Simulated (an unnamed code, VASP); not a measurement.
# TiPt (Pt-Ti-Ti-Pt stack, (100) layers): VASP beside the unnamed code, part 2 of 2

Wanted: the spread between two codes on one cell, functional and k mesh. Of the first pair: The structure shown is the start of the unnamed-code relaxation below; VASP solves that cell, so the two are compared at the walk's first step.

VASP 6.6.1 and the unnamed code.

So far. Step 3 (VASP: single point, PBEsol, start cell, pair 1): The run ends at a pressure of -5.25 GPa, with forces up to 2.1 eV/Å.

## 6. VASP: single point, PBEsol, relaxed cell, pair 2

Level of this step: PBEsol; plane waves and PAW (Pt, Ti_sv) (VASP).

The same cell, functional, mesh and smearing now go to VASP, with its own data sets.

Contents of INCAR:

```
SYSTEM = TiPt
PREC = Accurate
ENCUT = 400
EDIFF = 1E-06
NELM = 120
ISMEAR = 0
SIGMA = 0.1
LREAL = .FALSE.
ALGO = Normal
GGA = PS
NBANDS = 28
LASPH = .TRUE.
LORBIT = 11
LWAVE = .FALSE.
LCHARG = .FALSE.
ISIF = 2
LDIPOL = .TRUE.
IDIPOL = 3
DIPOL = 0.5 0.5 0.238
LVHAR = .TRUE.
GGA_COMPAT = .FALSE.
NELMDL = -8
KPAR = 2
```

Contents of POSCAR:

```
TiPt
1.0
    2.7774887832      0.0000000000      0.0000000000
    0.0000000000      2.7774887832      0.0000000000
    0.0000000000      0.0000000000     36.1997735946
Pt Ti
2 2
Direct
    0.0000000000      0.0000000000      0.1590751328
    0.5000000000      0.5000000000      0.3160629217
    0.5000000000      0.5000000000      0.2087300598
    0.0000000000      0.0000000000      0.2664079948
```

Contents of KPOINTS:

```
Automatic mesh
0
Gamma
6 6 1
0 0 0
```

Potentials, in the order of the species: Pt and Ti_sv (PBE family, release 64).

Run with:

```
mpirun -np 2 vasp_std
```

Numbers of over 12 decimals in the logs are rounded to 6 here.

Log:

```text
[banner, memory and clock lines left out]
running    2 mpi-ranks, on    1 nodes
[...]
[... a notice as in an earlier step ...]

 LDA part: xc-table for (Slater+PW92), standard interpolation
 POSCAR, INCAR and KPOINTS ok, starting setup
[...]
entering main loop
       N       E                     dE             d eps       ncg     rms          rms(c)
DAV:   1     0.363085364281E+03    0.36309E+03   -0.19399E+04   704   0.113E+03
DAV:   2     0.936039900732E+01   -0.35372E+03   -0.34530E+03   692   0.338E+02
DAV:   3    -0.316750338134E+02   -0.41035E+02   -0.39951E+02   996   0.105E+02
DAV:   4    -0.356467515951E+02   -0.39717E+01   -0.39498E+01   764   0.292E+01
[...]
DAV:  27    -0.315189956116E+02   -0.20142E-05   -0.13018E-07   300   0.194E-03    0.281E-04
DAV:  28    -0.315189969738E+02   -0.13622E-05   -0.32666E-08   300   0.117E-03    0.222E-04
DAV:  29    -0.315189978868E+02   -0.91300E-06   -0.30308E-08   296   0.813E-04
   1 F= -.31518998E+02 E0= -.31502183E+02  d E =-.336304E-01
```

Hardware: 2 MPI ranks of Intel Xeon Platinum 8375C at 2.90GHz (Ice Lake), shared host.

Parts of OUTCAR (step 6):

```text
  Total       -0.2089591     -0.2089591     -0.1921752      0.0000000     -0.0000000      0.0000000
  in kB       -1.1988403     -1.1988403     -1.1025480      0.0000000     -0.0000000      0.0000000
  external PRESSURE =      -1.1667429 kB  Pullay stress =       0.0000000 kB

 POSITION                                       TOTAL-FORCE (eV/Angst)
 -----------------------------------------------------------------------------------
      0.00000      0.00000      5.75848         0.000000     -0.000000     -0.010367
      1.38874      1.38874     11.44141         0.000000      0.000000      0.010367
      1.38874      1.38874      7.55598        -0.000000      0.000000      0.015311
      0.00000      0.00000      9.64391         0.000000     -0.000000     -0.015311
 -----------------------------------------------------------------------------------
    total drift:                                0.000000      0.000000      0.000011

  FREE ENERGIE OF THE ION-ELECTRON SYSTEM (eV)
  ---------------------------------------------------
  free  energy   TOTEN  =       -31.5189978868 eV

  energy  without entropy=      -31.4853675302  energy(sigma->0) =      -31.50218271

[... 1 part as in an earlier step ...]

[... 2 further parts left out ...]
[key lines of the parts left out:]
E-fermi :  -1.5275
```

The run ends at a pressure of -0.12 GPa, with forces up to 0.015 eV/Å.

## 7. Side by side

What differs besides the data sets and the points named for the pairs above, as far as they apply: the data sets hold 60 valence electrons in the unnamed code (on its PAW soft_1 files) and 44 in VASP. Total energies have different zeros and are not compared.

The largest component of a force difference here is 15 meV/Å. Where the cell holds vacuum, a pressure given here is an average over it and none of the material.

## 8. The unnamed code: relaxation, PBEsol

The two programs are compared at the cell with which this relaxation starts, whose forces are those of its first step.

The structure compared here is the start of the unnamed-code relaxation; VASP solves that cell, so the two are compared at the walk's first step.

Contents of input.yaml:

```yaml
crystal:
  lattice:
    - [2.7774887832, 0.0, 0.0]
    - [0.0, 2.7774887832, 0.0]
    - [0.0, 0.0, 36.1997735946]
  atoms:
    - { symbol: Pt, position: [0.0, 0.0, 0.1590751328] }
    - { symbol: Ti, position: [0.5, 0.5, 0.2087300598] }
    - { symbol: Ti, position: [0.0, 0.0, 0.2664079948] }
    - { symbol: Pt, position: [0.5, 0.5, 0.3160629217] }
  periodic: [true, true, false]
kpoints:
  mp_grid: { grid: [10, 10, 1] }
hamiltonian:
  xc: pbesol
  pseudopotentials: { kind: paw, paw: { folder: soft_1 }, xc_functional: pbe }
scf:
  occupations: { method: gaussian, width: 0.1 }
output:
  forces: true
  stress: true
  eigenvalues: true
relax:
  adjacent_minimum: "off"
  f_tol: 0.005
  max_steps: 80
  cell: { stress_2d_tol: 0.02 }
```

Run with:

```
dft run input.yaml --threads 4 --pin off --max-ram 12288MiB --backend cpu --events-out ev --progress --plain --runs-dir out
```

Log:

```text
[...]
Crystal: 4 atoms, lattice volume = 279.261 Å³
Basis set: ecut = 420 eV, 5573 PW (Γ), exchange–correlation on 40×40×486 points (8 copies of the dense FFT grid, shifted against one another)
Bands: 36, of which v1, the nominal top of the filled ones, is band 30 counted from 1 (29 counted from 0)
Symmetry: 16 space group operations
[...]
k-points: 21 of 100
[...]
--- Relaxed structure (7 steps of the walk, 7 accepted, 1 SCFs on fresh bases) ---
[...]
cell:  # Å, volume = 309.3601 Å³
    - [2.923339, 0, 0.0]
    - [0, 2.923339, 0.0]
    - [0.0, 0.0, 36.1997735946]
  atoms:
    - { symbol: Pt, position: [0, 0, 0.167127] }
    - { symbol: Ti, position: [0.5, 0.5, 0.209968] }
    - { symbol: Ti, position: [0, 0, 0.265170] }
    - { symbol: Pt, position: [0.5, 0.5, 0.308011] }
[key lines of the parts left out:]
SCF converged after 10 iterations
Free energy (F): -29719.476546 eV
Fermi energy:    -4.956941 eV
P = ½ c Tr σ = -0.0067 N/m
```

Elapsed: 57 s, on 4 threads of Arm Neoverse V1, shared host; peak memory 0.75 GiB.

## 9. VASP: single point, PBEsol, start cell, pair 3

The same cell, functional, mesh and smearing now go to VASP, with its own data sets.

INCAR is that of step 6.

Contents of POSCAR:

```
TiPt
1.0
    2.7774890000      0.0000000000      0.0000000000
    0.0000000000      2.7774890000      0.0000000000
    0.0000000000      0.0000000000     36.1997740000
Pt Ti
2 2
Direct
    0.0000000000      0.0000000000      0.1590751368
    0.4999998200      0.4999998200      0.3160629124
    0.4999998200      0.4999998200      0.2087300600
    0.0000000000      0.0000000000      0.2664079892
```

Contents of KPOINTS:

```
Automatic mesh
0
Gamma
10 10 1
0 0 0
```

Run with:

```
mpirun -np 2 vasp_std
```

Log:

```text
[... set-up lines as in an earlier step ...]
 entering main loop
       N       E                     dE             d eps       ncg     rms          rms(c)
DAV:   1     0.364238428388E+03    0.36424E+03   -0.19398E+04  1472   0.113E+03
DAV:   2     0.864292172560E+01   -0.35560E+03   -0.34658E+03  1472   0.339E+02
DAV:   3    -0.313748706621E+02   -0.40018E+02   -0.38964E+02  2088   0.103E+02
DAV:   4    -0.354061877964E+02   -0.40313E+01   -0.40152E+01  1628   0.291E+01
[...]
DAV:  27    -0.313495571499E+02   -0.28219E-05   -0.13642E-07   632   0.246E-03    0.350E-04
DAV:  28    -0.313495586359E+02   -0.14860E-05   -0.45201E-08   640   0.107E-03    0.401E-04
DAV:  29    -0.313495594491E+02   -0.81327E-06   -0.23052E-08   624   0.677E-04
   1 F= -.31349559E+02 E0= -.31338805E+02  d E =-.215088E-01
```

OUTCAR, selected parts (step 9):

```text
  Total        0.9628138      0.9628138     -1.4540593      0.0000000      0.0000000      0.0000000
  in kB        5.5238557      5.5238557     -8.3422297      0.0000000      0.0000000      0.0000000
  external PRESSURE =       0.9018272 kB  Pullay stress =       0.0000000 kB

 POSITION                                       TOTAL-FORCE (eV/Angst)
 -----------------------------------------------------------------------------------
      0.00000      0.00000      5.75848         0.000000      0.000000      0.377514
      1.38874      1.38874     11.44141         0.000000     -0.000000     -0.377514
      1.38874      1.38874      7.55598         0.000000     -0.000000     -0.435653
      0.00000      0.00000      9.64391         0.000000      0.000000      0.435653
 -----------------------------------------------------------------------------------
    total drift:                                0.001047      0.001047     -0.001099

  FREE ENERGIE OF THE ION-ELECTRON SYSTEM (eV)
  ---------------------------------------------------
  free  energy   TOTEN  =       -31.3495594491 eV

  energy  without entropy=      -31.3280506371  energy(sigma->0) =      -31.33880504

[... 3 further parts left out ...]
[key lines of the parts left out:]
E-fermi :  -1.6378
```

The run ends at a pressure of 0.09 GPa, with forces up to 0.44 eV/Å.

## 10. Comparison

What differs besides the data sets and the points named for the pairs above, as far as they apply: the data sets hold 60 valence electrons in the unnamed code (on its PAW soft_1 files) and 44 in VASP. Total energies have different zeros and are not compared.

Forces (eV/Å; atoms numbered as in POSCAR):

```
atom       unnamed x, y, z          VASP x, y, z
 Pt1   0.000, 0.000, 0.388   0.000, 0.000, 0.378
 Pt2  0.000, 0.000, -0.388  0.000, 0.000, -0.378
 Ti3  0.000, 0.000, -0.450  0.000, 0.000, -0.436
 Ti4   0.000, 0.000, 0.450   0.000, 0.000, 0.436
```

The forces differ by 7.2 meV/Å r.m.s., which is 3.1 % of the r.m.s. force of 0.235 eV/Å (both taken over all components). Where the cell holds vacuum, a pressure given here is an average over it and none of the material.

## 11. Summary of results

```
r.m.s. force difference (single point, PBEsol, start cell, pair 1)   : 0.15 % of the r.m.s. force
r.m.s. force difference (single point, PBEsol, relaxed cell, pair 2) : 7.6 meV/Å
r.m.s. force difference (single point, PBEsol, start cell, pair 3)   : 3.1 % of the r.m.s. force
```

In words: The r.m.s. force difference is 3.1 % of the r.m.s. force (single point, PBEsol, start cell, pair 3), at about the 3 % picked in this series as the mark of a large difference. The data sets hold unlike numbers of valence electrons (60 in the unnamed code and 44 in VASP), so part of the differences may come from the potentials. 2 further pairs of this series are not shown here. How closely two codes agree says nothing of how well the functional describes the real material.

[Lines on the potential files, build, host, timing and source positions are cut from VASP's logs without a mark.]

[Logs are printed without paths, hosts, clocks, repeated set-up lines and the standing remarks that a program may print on its own settings, such as how far it seeks lower states.]

[Hosts, paths, dates, database ids (printed as entryN), source tags and the programs' standing remarks are cut or masked in the printed files.]

[VASP runs that did not converge can be left out without a line of their own.]
